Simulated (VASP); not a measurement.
VASP runs on TiW3 (space group I4/mmm) share one base input (PBE GGA, plane waves, VASP's PBE PAW potentials (set 64)) and change the settings named in each case.

**INCAR**
```
EDIFF = 1E-6
ISIF = 2   ! forces and stress, cell fixed
LWAVE = F
LASPH = T   ! aspherical one-centre terms
GGA = PE
ISMEAR = 0   ! Gaussian
PREC = Accurate
SYSTEM = TiW3
ALGO = Normal   ! blocked Davidson
NELM = 100   ! most electronic steps
LREAL = F   ! projection in real space or not
LMAXMIX = 6   ! l cut-off of mixed one-centre charges
SIGMA = 0.05   ! width (eV)
LCHARG = F
ENCUT = 300   ! plane-wave cut-off (eV)
```

**KPOINTS**
```
Regular mesh
0
gamma
6 6 6
0 0 0
```

**POSCAR**
```
TiW3
1
   -1.9137890000     1.9137890000     4.2628580000
    1.9137890000    -1.9137890000     4.2628580000
    1.9137890000     1.9137890000    -4.2628580000
W Ti
3 1
Direct
  0.5000000000   0.5000000000   0.0000000000
  0.7500000000   0.2500000000   0.5000000000
  0.2500000000   0.7500000000   0.5000000000
  0.0000000000   0.0000000000   0.0000000000
```

POTCAR, in this order: W_sv Ti_sv (PBE.64 set). Program: vasp_std.

```tsv
change	E(σ→0) (eV/atom)	pressure (GPa)	−TS (eV)
base run	-11.3507	12.18	-0.0060
GGA = PS	-12.1372	4.20	-0.0060
GGA_COMPAT = .FALSE., LNONCOLLINEAR = .TRUE., LSORBIT = .TRUE., MAGMOM = 0.0 0.0 0.0 0.0 0.0 0.0 0.0 0.0 0.0 0.0 0.0 0.0, program vasp_ncl	-11.9849	?	-0.0080
KPOINTS 3×3×3 Γ-centred mesh	-11.4493	12.31	-0.0033
```

Complete the blanks.

- GGA_COMPAT = .FALSE., LNONCOLLINEAR = .TRUE., LSORBIT = .TRUE., MAGMOM = 0.0 0.0 0.0 0.0 0.0 0.0 0.0 0.0 0.0 0.0 0.0 0.0, program vasp_ncl, pressure (GPa): 12.65

Energies of different potentials or functionals have different zeros.  Unless said otherwise, spin-orbit coupling is left out, though it shifts the bands of the heavy elements here. At 300 eV the pressure can carry a Pulay error. −TS moves more between the two k-meshes than with spin-orbit coupling, so its small changes here can come from the mesh.

Left out are runs that ran out of time, are held back, or changed the cell or the kind of run, fixed moments of cells without a moment, rows past the twelfth, gaps on odd meshes, pressures of charged cells and columns that move by less than the noise.

The structure was generated: TiW3 was put into an ordered model structure, which need not be its known phase. The cell was not relaxed at this level, its lattice was scaled by up to 2.5 %.
